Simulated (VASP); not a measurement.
Rb3Bi in VASP 6.6.1, single-point calculation

INCAR

```
ISYM = 0
ISIF = 2
IBRION = -1
ISMEAR = -1
SIGMA = 0.02
NBANDS = 29
MAGMOM = 1 1 1 1
LWAVE = .FALSE.
ENCUT = 520
LCHARG = .FALSE.
NSW = 0
PREC = Accurate
NELM = 120
GGA = PE
LREAL = .FALSE.
EDIFF = 1E-7
LASPH = .TRUE.
ISPIN = 2
```

KPOINTS

```
KPOINTS created by Atomic Simulation Environment
0
Gamma
4 4 4
0 0 0
```

POSCAR

```
Rb Bi
 1.0000000000000000
     0.0000000000000000    4.5616681394000000    4.5616681394000000
     4.5616681394000000    0.0000000000000000    4.5616681394000000
     4.5616681394000000    4.5616681394000000    0.0000000000000000
 Rb  Bi
   3   1
Cartesian
  2.2808340697000000  2.2808340697000000  2.2808340697000000
  6.8425022091000001  6.8425022091000001  6.8425022091000001
  4.5616681394000000  4.5616681394000000  4.5616681394000000
  0.0000000000000000  0.0000000000000000  0.0000000000000000
```

The recommended PBE PAW datasets give the neutral cell 42 valence electrons.

Command

```
mpirun -np 1 vasp_std
```

Problem. Predict the outcome of this run.

Solution. It converged. Results: pressure 0.1 GPa; magnetic moment of the cell 0.00 μB.

OSZICAR

```
N       E                     dE             d eps       ncg     rms          rms(c)
DAV:   1     0.350462842846E+03    0.35046E+03   -0.19014E+04  4192   0.129E+03
DAV:   2     0.254524530993E+02   -0.32501E+03   -0.31616E+03  4716   0.321E+02
DAV:   3    -0.630973555352E+01   -0.31762E+02   -0.31640E+02  5653   0.110E+02
DAV:   4    -0.822830397833E+01   -0.19186E+01   -0.19147E+01  6917   0.239E+01
DAV:   5    -0.831257548734E+01   -0.84272E-01   -0.84263E-01  5821   0.372E+00    0.834E+00
DAV:   6    -0.800602584442E+01    0.30655E+00   -0.21256E+00  4837   0.474E+00    0.361E+00
DAV:   7    -0.794349296579E+01    0.62533E-01   -0.65359E-01  5421   0.282E+00    0.221E+00
DAV:   8    -0.793378324231E+01    0.97097E-02   -0.14029E-01  5711   0.177E+00    0.113E+00
DAV:   9    -0.793617380651E+01   -0.23906E-02   -0.21381E-02  5267   0.991E-01    0.517E-01
DAV:  10    -0.793477037273E+01    0.14034E-02   -0.48494E-03  5632   0.489E-01    0.141E-01
DAV:  11    -0.793508774120E+01   -0.31737E-03   -0.12339E-03  5867   0.261E-01    0.132E-01
DAV:  12    -0.793465013990E+01    0.43760E-03   -0.20974E-04  6121   0.116E-01    0.406E-02
DAV:  13    -0.793467138751E+01   -0.21248E-04   -0.47503E-05  5451   0.495E-02    0.186E-02
DAV:  14    -0.793467812266E+01   -0.67352E-05   -0.14072E-05  5360   0.223E-02    0.647E-03
DAV:  15    -0.793467883737E+01   -0.71471E-06   -0.24317E-06  5391   0.921E-03    0.207E-03
DAV:  16    -0.793467883322E+01    0.41478E-08   -0.27690E-07  4408   0.299E-03
   1 F= -.79346788E+01 E0= -.79335330E+01  d E =-.229170E-02  mag=    -0.0000
```

On sound settings PBE gives a gap of 0.01 eV on its mesh and a pressure of 0.1 GPa for the intended cell.

Run time: the VASP run behind this (4 atoms in its input) took 6.3 min of wall time on one MPI rank of Intel Xeon Platinum 8488C. The host was shared with other jobs.
